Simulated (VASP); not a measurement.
A convergence study with VASP on I (space group Cm): a few settings are varied, all else stays as given below, so the limit is that of these other settings. The cell's lengths are 1 % over those of the tabulated start and one atom is moved, so it is off equilibrium.

```
CELL_PARAMETERS angstrom
      2.41895    -3.67135     0.00000
      2.41895     3.67135     0.00000
      0.00000     0.00000     9.88790
ATOMIC_POSITIONS crystal
  I  0.84600 0.84600 0.88300
  I  0.65400 0.65400 0.38300
  I  0.34600 0.34600 0.61700
  I  0.16653 0.16653 0.11700
```

These are PBE GGA, VASP's PBE PAW potentials (set 64) (plane waves; VASP) values and carry that method's errors. The last row used: ADDGRID = .TRUE., 500 eV cut-off, 6×6×3 Γ-centred mesh, Gaussian smearing of 0.050 eV, potentials I.

Unless said otherwise, spin-orbit coupling is left out, though it shifts the bands of the heavy elements here. Gaps are read on the run's mesh, which can miss a band edge.

| setting | E (eV/atom) | pressure (GPa) | largest force (eV/Å) | gap on the mesh (eV) | plane waves |
|---|---|---|---|---|---|
| ADDGRID = unset, ENCUT = 200, PREC = Low | -1.4885 | -0.05 | 0.297 | 1.134 | 1146 |
| ADDGRID = unset, ENCUT = 200, PREC = Normal | -1.4882 | -0.06 | 0.299 | 1.134 | 1146 |
| ADDGRID = .TRUE., ENCUT = 200, PREC = Normal | -1.4882 | -0.06 | 0.300 | 1.134 | 1146 |
| ADDGRID = unset, ENCUT = 200, PREC = Accurate | -1.4882 | -0.06 | 0.300 | 1.134 | 1146 |
| ADDGRID = .TRUE., ENCUT = 200, PREC = Accurate | -1.4882 | -0.06 | 0.300 | 1.134 | 1146 |
| ADDGRID = unset, ENCUT = 300, PREC = Low | [?] | 0.07 | [?] | 1.137 | 2091 |
| ADDGRID = unset, ENCUT = 300, PREC = Normal | -1.4912 | 0.06 | 0.285 | 1.137 | 2091 |
| ADDGRID = .TRUE., ENCUT = 300, PREC = Normal | -1.4912 | 0.06 | 0.286 | 1.137 | 2091 |
| ADDGRID = unset, ENCUT = 300, PREC = Accurate | -1.4912 | 0.06 | 0.286 | 1.137 | 2091 |
| ADDGRID = .TRUE., ENCUT = 300, PREC = Accurate | -1.4912 | 0.06 | 0.286 | 1.137 | 2091 |
| ADDGRID = unset, ENCUT = 400, PREC = Low | -1.4910 | 0.07 | 0.287 | 1.137 | 3208 |
| ADDGRID = unset, ENCUT = 400, PREC = Normal | -1.4909 | 0.07 | 0.283 | 1.137 | 3208 |
| ADDGRID = .TRUE., ENCUT = 400, PREC = Normal | -1.4909 | 0.07 | 0.283 | 1.137 | 3208 |
| ADDGRID = unset, ENCUT = 400, PREC = Accurate | -1.4909 | 0.07 | 0.283 | 1.137 | 3208 |
| ADDGRID = .TRUE., ENCUT = 400, PREC = Accurate | -1.4909 | 0.07 | 0.283 | 1.137 | 3208 |
| ADDGRID = unset, ENCUT = 500, PREC = Low | -1.4912 | 0.08 | 0.285 | 1.137 | 4498 |
| ADDGRID = unset, ENCUT = 500, PREC = Normal | -1.4910 | 0.08 | 0.284 | 1.137 | 4498 |
| ADDGRID = .TRUE., ENCUT = 500, PREC = Normal | -1.4910 | 0.08 | 0.283 | 1.137 | 4498 |
| ADDGRID = unset, ENCUT = 500, PREC = Accurate | -1.4910 | 0.08 | 0.283 | 1.137 | 4498 |
| ADDGRID = .TRUE., ENCUT = 500, PREC = Accurate | -1.4910 | 0.08 | 0.283 | 1.137 | 4498 |

Question: What belongs in the gaps?

Answer: 
- ADDGRID = unset, ENCUT = 300, PREC = Low, E (eV/atom): -1.4915
- ADDGRID = unset, ENCUT = 300, PREC = Low, largest force (eV/Å): 0.282

Left out are rungs that failed or repeat a setting and relaxations that didn't move; long series are thinned to 24 rows.

The structure was generated: I was put into an ordered model structure (space group no. 64), which need not be its known phase. The cell was not relaxed at this level, it is distorted from the ideal structure.
